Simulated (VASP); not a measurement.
VASP ran on this input.

File POSCAR:
```
Na
1
   -2.0586058256     2.0793998238     2.0586058256
    2.1001938220    -2.0793998238     2.1001938220
    2.0586058256     2.0793998238    -2.0586058256
Na
1
Direct
  0.0000000000   0.0000000000   0.0000000000
```

KPOINTS:
```
kpoints
0
Gamma
  12 12 12
```

### INCAR
```
ALGO=Normal
EDIFF=1E-7
ENCUT=480
GGA=PE
ISIF=2
ISMEAR=1
LASPH=.TRUE.
LCHARG=.FALSE.
LREAL=.FALSE.
LWAVE=.FALSE.
NELM=100
PREC=Accurate
SIGMA=0.1
SYSTEM=Na
```

POTCAR, in this order: Na_pv (PBE.64 set). Program: vasp_std.

Q: Write an equivalent input for the unnamed code.

A: One equivalent input (not run):
Unnamed-code input:
```yaml
crystal:
  lattice:
    - [-2.0586058, 2.0793998, 2.0586058]
    - [2.1001938, -2.0793998, 2.1001938]
    - [2.0586058, 2.0793998, -2.0586058]
  atoms:
    - { symbol: Na, position: [0.0000000, 0.0000000, 0.0000000] }
kpoints:
  mp_grid: { grid: [12, 12, 12] }
hamiltonian:
  xc: pbe
  pseudopotentials: { kind: paw }
scf:
  occupations: { method: methfessel_paxton, width: 0.1 }
  max_iter: 100
output: { forces: true, stress: true, eigenvalues: true }
```
What does not carry over: each code has its own PAW files, so the cut-off isn't converted (ENCUT is set for VASP's; basis.ecutwfc is left out, and the unnamed code then takes the one that its files recommend); the unnamed code stops its SCF on the density residual and VASP on the energy change (EDIFF).

The compound is Na in the bcc structure. This cell was strained or had an atom moved on purpose.
